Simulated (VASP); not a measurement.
Output of a VASP run:

### OSZICAR
```
       N       E                     dE             d eps       ncg     rms          rms(c)
DAV:   1     0.130874390027E+03    0.13087E+03   -0.10216E+04  1248   0.110E+03
DAV:   2    -0.549450425324E+01   -0.13637E+03   -0.13376E+03  1640   0.230E+02
DAV:   3    -0.128327083593E+02   -0.73382E+01   -0.73315E+01  1800   0.580E+01
DAV:   4    -0.130376495118E+02   -0.20494E+00   -0.20490E+00  2128   0.803E+00
DAV:   5    -0.130397368545E+02   -0.20873E-02   -0.20873E-02  1824   0.690E-01    0.135E+01
DAV:   6    -0.127474967414E+02    0.29224E+00   -0.76416E-01  1760   0.505E+00    0.877E+00
DAV:   7    -0.127577075068E+02   -0.10211E-01   -0.45441E-01  1912   0.420E+00    0.199E+00
DAV:   8    -0.127613050520E+02   -0.35975E-02   -0.64988E-02  1536   0.149E+00    0.321E-01
DAV:   9    -0.127628487507E+02   -0.15437E-02   -0.25793E-03  1792   0.320E-01    0.119E-01
DAV:  10    -0.127641049158E+02   -0.12562E-02   -0.10638E-03  1504   0.212E-01    0.323E-02
DAV:  11    -0.127641966135E+02   -0.91698E-04   -0.10972E-04  1872   0.609E-02    0.389E-02
DAV:  12    -0.127642059965E+02   -0.93830E-05   -0.14888E-05  1632   0.219E-02    0.114E-02
DAV:  13    -0.127642090236E+02   -0.30271E-05   -0.72694E-06  1536   0.150E-02    0.373E-03
DAV:  14    -0.127642089114E+02    0.11220E-06   -0.32892E-07  1336   0.402E-03
   1 F= -.12764209E+02 E0= -.12764209E+02  d E =-.180255E-13
```

**OUTCAR**
```
------------------------ aborting loop because EDIFF is reached ----------------------------------------
  FORCE on cell =-STRESS in cart. coord.  units (eV):
  Direction    XX          YY          ZZ          XY          YZ          ZX
  --------------------------------------------------------------------------------------
  Total        0.8361299      1.0302635      0.6070174      0.0000000      0.1592139      0.0000000
  in kB       15.9766916     19.6861795     11.5988314      0.0000000      3.0422453      0.0000000
  external PRESSURE =      15.7539009 kB  Pullay stress =       0.0000000 kB
  volume of cell :       83.85
      direct lattice vectors                 reciprocal lattice vectors
     0.000000000  3.447422000  3.501151000    -0.143948727  0.145035914  0.142810179
     3.473459000  0.000000000  3.501151000     0.143948727 -0.145035914  0.142810179
     3.473459000  3.447422000  0.000000000     0.143948727  0.145035914 -0.142810179
 POSITION                                       TOTAL-FORCE (eV/Angst)
 -----------------------------------------------------------------------------------
      0.00000      0.00000      0.00000         0.084340      0.000000      0.000000
      1.73673      1.72371      1.75058         0.085965     -0.000000      0.000000
      5.26826      5.17113      5.25173        -0.170304      0.000000      0.000000
 -----------------------------------------------------------------------------------
    total drift:                                0.000095     -0.000000     -0.000000
  FREE ENERGIE OF THE ION-ELECTRON SYSTEM (eV)
  ---------------------------------------------------
  free  energy   TOTEN  =       -12.7642089114 eV

  energy  without entropy=      -12.7642089114  energy(sigma->0) =      -12.76420891
```
(Selected blocks of OUTCAR.)

### POSCAR
```
SrCl2
1
    0.0000000000     3.4474220000     3.5011510000
    3.4734590000     0.0000000000     3.5011510000
    3.4734590000     3.4474220000     0.0000000000
Sr Cl
1 2
Direct
  0.0000000000   0.0000000000   0.0000000000
  0.2500000000   0.2500000000   0.2500000000
  0.7416400000   0.7583600000   0.7583600000
```

Problem. Write an INCAR and KPOINTS that could have produced this output.

Solution. This is not unique; one that fits is the input of the run itself, PBE GGA, plane waves, VASP's PBE PAW potentials (set 64).

File KPOINTS:
```
Automatic
0
Gamma
 5 5 5
0 0 0
```

INCAR:
```
ALGO  =  Normal
EDIFF  =  1E-6
ENCUT  =  400
GGA  =  PE
ISIF  =  2
ISMEAR  =  0
LASPH  =  .True.
LCHARG  =  .False.
LMAXMIX  =  4
LREAL  =  .False.
LWAVE  =  .False.
NELM  =  100
PREC  =  Accurate
SIGMA  =  0.05
SYSTEM  =  SrCl2
```

POTCAR, in this order: Sr_sv Cl (PBE.64 set). Program: vasp_std.

The compound is SrCl2 in the fluorite structure. The cell was not relaxed at this level, atoms are displaced from their ideal sites.
